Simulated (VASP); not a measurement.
# NaTaO2 (R-3m) in VASP: a series of runs

The runs below take NaTaO2 through single point, with r2SCAN+U.

All numbers are computed with VASP 6.6.1; they aren't measurements. Logs are shortened: lines on timing, memory, paths and dates and some standing lists are left out, and cuts for length are marked.

## Step 1: Starting point

Symmetry: R-3m, No. 166, trigonal system. The conventional cell has a = 3.114 Å, b = 3.114 Å, c = 16.960 Å, α = 90.00°, β = 90.00°, γ = 120.00°. Around Na (site symmetry -3m) lie 6 O at 2.47 Å. Around Ta (site symmetry -3m) lie 6 O at 2.12 Å. Around O (site symmetry 3m) lie 3 Ta at 2.12 Å.

The cell comes from a database or a generator and needn't be the stable form of this composition.

## Step 2: Single point, r2SCAN+U, collinear spin, ferromagnetic start

Contents of INCAR:

```
SYSTEM = NaTaO2
PREC = Accurate
ENCUT = 520
EDIFF = 1E-6
ISMEAR = 0
SIGMA = 0.05
LREAL = .False.
LASPH = .True.
NELM = 60
ALGO = Normal
ISIF = 2
LWAVE = .False.
LCHARG = .True.
ISPIN = 2
MAGMOM = 0.5 0 0 0
LORBIT = 11
LMAXMIX = 4
LDAU = .True.
LDAUTYPE = 2
LDAUL = -1 2 -1
LDAUU = 0 5 0
LDAUJ = 0 0 0
LDAUPRINT = 1
METAGGA = R2SCAN
LMIXTAU = .True.
LELF = .True.
LVHAR = .True.
NBANDS = 27
```

Contents of KPOINTS:

```
regular mesh
0
Gamma
  7 7 7
  0 0 0
```

Contents of POSCAR:

```
NaTaO2
1.0
    1.5571835500      0.8990403400      5.6531705200
   -1.5571835500      0.8990403400      5.6531705200
    0.0000000000     -1.7980806900      5.6531705200
Na Ta O
1 1 2
Direct
    0.5000000000      0.5000000000      0.5000000000
    0.0000000000      0.0000000000      0.0000000000
    0.2667000000      0.2667000000      0.2667000000
    0.7333000000      0.7333000000      0.7333000000
```

Potentials or basis: VASP PAW PBE potentials, release 64 (Na_pv, Ta_pv, O).

Started as:

```console
cat potpaw_PBE.64/Na_pv/POTCAR potpaw_PBE.64/Ta_pv/POTCAR potpaw_PBE.64/O/POTCAR > POTCAR
mpirun -np 1 vasp_std > vasp.out
```

OUTCAR:

```text
SYSTEM = NaTaO2
   PREC = Accurate
   ENCUT = 520
   EDIFF = 1E-6
   ISMEAR = 0
   LREAL = .False.
   LASPH = .True.
   NELM = 60
   ISIF = 2
   ISPIN = 2
   LORBIT = 11
   METAGGA = R2SCAN

 ion  position               nearest neighbor table
   1  0.500  0.500  0.500-
   2  0.000  0.000  0.000-   4 2.12   4 2.12   3 2.12   3 2.12   4 2.12   3 2.12
   3  0.267  0.267  0.267-   2 2.12   2 2.12   2 2.12
   4  0.733  0.733  0.733-   2 2.12   2 2.12   2 2.12

  LATTYP: Found a trigonal (rhomboedric) cell.
 ALAT       =     5.9322365993
 COS(alpha) =     0.8621925543

  Lattice vectors:

 A1 = (   1.5571835500,   0.8990403400,   5.6531705200)
 A2 = (  -1.5571835500,   0.8990403400,   5.6531705200)
 A3 = (   0.0000000000,  -1.7980806900,   5.6531705200)

Analysis of symmetry for initial positions (statically):
=====================================================================
 Subroutine PRICEL returns:
 Original cell was already a primitive cell.

 Routine SETGRP: Setting up the symmetry group for a
 trigonal (rhombohedral) supercell.

 Subroutine GETGRP returns: Found 12 space group operations
 (whereof 12 operations were pure point group operations)
 out of a pool of 12 trial point group operations.

The static configuration has the point symmetry D_3d.

Analysis of symmetry for dynamics (positions and initial velocities):
=====================================================================
 Subroutine PRICEL returns:
 Original cell was already a primitive cell.

 Routine SETGRP: Setting up the symmetry group for a
 trigonal (rhombohedral) supercell.

 Subroutine GETGRP returns: Found 12 space group operations
 (whereof 12 operations were pure point group operations)
 out of a pool of 12 trial point group operations.

The dynamic configuration has the point symmetry D_3d.

Analysis of structural, dynamic, and magnetic symmetry:
=====================================================================
 Subroutine PRICEL returns:
 Original cell was already a primitive cell.

 Routine SETGRP: Setting up the symmetry group for a
 trigonal (rhombohedral) supercell.

 Subroutine GETGRP returns: Found 12 space group operations
 (whereof 12 operations were pure point group operations)
 out of a pool of 12 trial point group operations.

The overall configuration has the point symmetry D_3d.

 Subroutine INISYM returns: Found 12 space group operations
 (whereof 12 operations are pure point group operations),
 and found     1 'primitive' translations

----------------------------------------------------------------------------------------

                                     Primitive cell

  volume of cell :      47.4856

  direct lattice vectors                    reciprocal lattice vectors
     1.557183550  0.899040340  5.653170520     0.321092526  0.185382856  0.058963962
    -1.557183550  0.899040340  5.653170520    -0.321092526  0.185382856  0.058963962
     0.000000000 -1.798080690  5.653170520     0.000000000 -0.370765712  0.058963962

  length of vectors
     5.932236599  5.932236599  5.932236601     0.375425043  0.375425043  0.375425042

  position of ions in fractional coordinates (direct lattice)
     0.500000000  0.500000000  0.500000000
     0.000000000  0.000000000  0.000000000
     0.266700000  0.266700000  0.266700000
     0.733300000  0.733300000  0.733300000

  ion indices of the primitive-cell ions
   primitive index   ion index
                 1           1
                 2           2
                 3           3
[... 79 lines left out ...]
   ISIF   =      2    stress and relaxation
   ISYM   =      2    0-nonsym 1-usesym 2-fastsym
   POTIM  = 0.5000    time-step for ionic-motion
   TEBEG  =    0.0;   TEEND  =   0.0 temperature during run
   PSTRESS=    0.0 pullay stress
   NELECT =      30.0000    total number of electrons
   NUPDOWN=      -1.0000    fix difference up-down
   EMIN   =  10.00;   EMAX   =-10.00  energy-range for DOS
   EFERMI =   0.00;   METHOD = LEGACY
   ISMEAR =     0;   SIGMA  =   0.05  broadening in eV -4-tet -1-fermi 0-gaus
   EFERMI_NEDOS =   21; number of points for ismear=-14 and -15
   IALGO  =     38    algorithm
   IMIX   =      4    mixing-type and parameters
     AMIX     =   0.40;   BMIX     =  1.00
     AMIX_MAG =   1.60;   BMIX_MAG =  1.00
  volume/ion in A,a.u.               =      11.87        80.11
  Fermi-wavevector in a.u.,A,eV,Ry     =   1.404735  2.654565 26.848119  1.973281
  Thomas-Fermi vector in A             =   2.527267
   LORBIT       =     11    0 simple, 1 ext, 2 COOP (PROOUT), +10 PAW based schemes
 LDA+U is selected, type is set to LDAUTYPE =  2
   angular momentum for each species LDAUL =    -1    2   -1
   U (eV)           for each species LDAUU =   0.0  5.0  0.0
   J (eV)           for each species LDAUJ =   0.0  0.0  0.0
   METAGGA = R2SCAN    functional components
   LHFCALC =     F    Hartree Fock is set to
   AEXX    =    0.0000 exact exchange contribution
   IVDW    =     0    specifies the selected vdW correction
   LEPSILON=     F    determine dielectric tensor
   LRPA    =     F    only Hartree local field effects (RPA)
 spin polarized calculation
 Gauss-broadening in eV      SIGMA  =   0.05
  energy-cutoff  :      520.00
  volume of cell :       47.49
 maximum number of plane-waves:      1298
 NGX is ok and might be reduce to    48
   NGX = 21   NGY = 21   NGZ = 21

atom =   2  type =  2  l = 2

 onsite density matrix

spin component  1

  0.2475  0.0000  0.0000 -0.0820 -0.0000
  0.0000  0.2710 -0.0000 -0.0000 -0.0820
  0.0000 -0.0000  0.2239 -0.0000  0.0000
 -0.0820 -0.0000 -0.0000  0.2710 -0.0000
 -0.0000 -0.0820  0.0000 -0.0000  0.2475

spin component  2

  0.2126  0.0000  0.0000 -0.0475 -0.0000
  0.0000  0.2322 -0.0000 -0.0000 -0.0475
  0.0000 -0.0000  0.1452 -0.0000  0.0000
 -0.0475 -0.0000 -0.0000  0.2322 -0.0000
 -0.0000 -0.0475  0.0000 -0.0000  0.2126

 occupancies and eigenvectors

  o =  0.1452  v =  0.0000  0.0000  0.0000  0.0000  0.0000  0.0000  0.0000 -1.0000 -0.0000  0.0000      0.0000  0.0000  0.0000  0.0000  0.0000  0.0000  0.0000  0.0000  0.0000  0.0000
  o =  0.1739  v =  0.0000  0.0000  0.0000  0.0000  0.0000 -0.7751  0.0000  0.0000 -0.6318 -0.0000      0.0000  0.0000  0.0000  0.0000  0.0000  0.0000  0.0000  0.0000  0.0000  0.0000
  o =  0.1739  v =  0.0000  0.0000  0.0000  0.0000  0.0000  0.0000  0.6318  0.0000 -0.0000  0.7751      0.0000  0.0000  0.0000  0.0000  0.0000  0.0000  0.0000  0.0000  0.0000  0.0000
  o =  0.1764  v = -0.7557  0.0000  0.0000 -0.6549 -0.0000  0.0000  0.0000  0.0000  0.0000  0.0000      0.0000  0.0000  0.0000  0.0000  0.0000  0.0000  0.0000  0.0000  0.0000  0.0000
  o =  0.1764  v =  0.0000 -0.6549  0.0000  0.0000 -0.7557  0.0000  0.0000  0.0000  0.0000  0.0000      0.0000  0.0000  0.0000  0.0000  0.0000  0.0000  0.0000  0.0000  0.0000  0.0000
  o =  0.2239  v =  0.0000 -0.0000 -1.0000 -0.0000 -0.0000  0.0000  0.0000  0.0000  0.0000  0.0000      0.0000  0.0000  0.0000  0.0000  0.0000  0.0000  0.0000  0.0000  0.0000  0.0000
  o =  0.2710  v =  0.0000  0.0000  0.0000  0.0000  0.0000 -0.6318  0.0000 -0.0000  0.7751  0.0000      0.0000  0.0000  0.0000  0.0000  0.0000  0.0000  0.0000  0.0000  0.0000  0.0000
  o =  0.2710  v =  0.0000  0.0000  0.0000  0.0000  0.0000  0.0000 -0.7751  0.0000  0.0000  0.6318      0.0000  0.0000  0.0000  0.0000  0.0000  0.0000  0.0000  0.0000  0.0000  0.0000
  o =  0.3421  v = -0.6549  0.0000 -0.0000  0.7557  0.0000  0.0000  0.0000  0.0000  0.0000  0.0000      0.0000  0.0000  0.0000  0.0000  0.0000  0.0000  0.0000  0.0000  0.0000  0.0000
  o =  0.3421  v =  0.0000  0.7557 -0.0000  0.0000 -0.6549  0.0000  0.0000  0.0000  0.0000  0.0000      0.0000  0.0000  0.0000  0.0000  0.0000  0.0000  0.0000  0.0000  0.0000  0.0000

 number of electron      29.9999998 magnetization       0.2689804

 Free energy of the ion-electron system (eV)
  ---------------------------------------------------
  ext. energy  EPLUGINS =         0.00000000
  ---------------------------------------------------
  free energy    TOTEN  =       -67.68931020 eV

  energy without entropy =      -67.68651787  energy(sigma->0) =      -67.68791404

 E-fermi :   7.2073     XC(G=0): -11.8197

 val. band max:        7.2055514807   @ k =  -0.1429   0.1429   0.0000
 cond. band min:       7.2110083598   @ k =   0.1429   0.0000   0.0000
 fundamental gap:      0.0054568791
 Fermi energy:         7.2073063493

 spin component 1

 k-point     1 :       0.0000    0.0000    0.0000
  band No.  band energies     occupation
      1     -31.5987      1.00000
      2     -31.2055      1.00000
      3     -31.2055      1.00000
      4     -20.1424      1.00000
      5     -20.0713      1.00000
      6     -20.0713      1.00000
[... 1433 lines left out ...]
     26      20.1569      0.00000
     27      21.4086      0.00000

 [... further k-points ...]

------------------------ aborting loop because EDIFF is reached ----------------------------------------

  FORCE on cell =-STRESS in cart. coord.  units (eV):
  Direction    XX          YY          ZZ          XY          YZ          ZX
  --------------------------------------------------------------------------------------
  -------------------------------------------------------------------------------------
  Total        1.6093334      1.6093334      3.6179015      0.0000000     -0.0000000      0.0000000
  in kB       54.2993054     54.2993055    122.0688902      0.0000000     -0.0000001      0.0000000
  external PRESSURE =      76.8891670 kB  Pullay stress =       0.0000000 kB

 VOLUME and BASIS-vectors are now :
 -----------------------------------------------------------------------------
  energy-cutoff  :      520.00
  volume of cell :       47.49
      direct lattice vectors                 reciprocal lattice vectors
     1.557183550  0.899040340  5.653170520     0.321092526  0.185382856  0.058963962
    -1.557183550  0.899040340  5.653170520    -0.321092526  0.185382856  0.058963962
     0.000000000 -1.798080690  5.653170520     0.000000000 -0.370765712  0.058963962

 POSITION                                       TOTAL-FORCE (eV/Angst)
 -----------------------------------------------------------------------------------
      0.00000     -0.00000      8.47976         0.000000      0.000000      0.000000
      0.00000      0.00000      0.00000        -0.000000      0.000000      0.000000
      0.00000     -0.00000      4.52310        -0.000000      0.000000     -2.595245
      0.00000     -0.00000     12.43641        -0.000000     -0.000000      2.595245
 -----------------------------------------------------------------------------------
    total drift:                                0.000000      0.000000     -0.000000

  FREE ENERGIE OF THE ION-ELECTRON SYSTEM (eV)
  ---------------------------------------------------
  free  energy   TOTEN  =       -67.6893102013 eV

  energy  without entropy=      -67.6865178732  energy(sigma->0) =      -67.68791404

 total charge

# of ion       s       p       d       tot
------------------------------------------
    1        0.051   5.989   0.000   6.040
    2        0.296   6.216   2.251   8.762
    3        1.559   3.536   0.000   5.095
    4        1.559   3.536   0.000   5.095
--------------------------------------------------
tot          3.464  19.278   2.251  24.992

 magnetization (x)

# of ion       s       p       d       tot
------------------------------------------
    1       -0.001   0.000   0.000  -0.001
    2        0.004   0.001   0.223   0.228
    3        0.000  -0.005   0.000  -0.005
    4        0.000  -0.005   0.000  -0.005
--------------------------------------------------
tot          0.003  -0.010   0.223   0.216
```

Wall time 15 min (1 thread of Intel Xeon 6975P-C (Granite Rapids), shared host); peak memory 0.51 GiB.

Results:

| Quantity | Value |
| --- | --- |
| Free energy | -67.6893 eV |
| Pressure | 7.7 GPa |
| Largest force | 2.595 eV/Å |
| Band gap on the k mesh | none (metal or under the smearing width) |
| Net moment | 0.27 μB per cell |
| Site moments | Na -0.00; Ta +0.23; O -0.01 μB |
| Valence electrons inside the program's atomic spheres | Na 6.04; Ta 8.76; O 5.09 |

Forces on the atoms (eV/Å):
```
Na   0.000  0.000  0.000
Ta   0.000  0.000  0.000
O    0.000  0.000 -2.595
O    0.000  0.000  2.595
```

Stress tensor (GPa, compression positive):
```
 5.43  0.00  0.00
 0.00  5.43  0.00
 0.00  0.00 12.21
```

Eigenvalues of the final occupation matrices:
```
    site  spin  trace               eigenvalues
site 2 d     1   1.26  0.18 0.18 0.22 0.34 0.34
site 2 d     2   1.03  0.15 0.17 0.17 0.27 0.27
```

Caveat: the PAW data sets were made with another functional, which shifts forces and pressure a little. The state reached can hang on the start; a lower one may exist.

(Continued in part 2 of 2.)
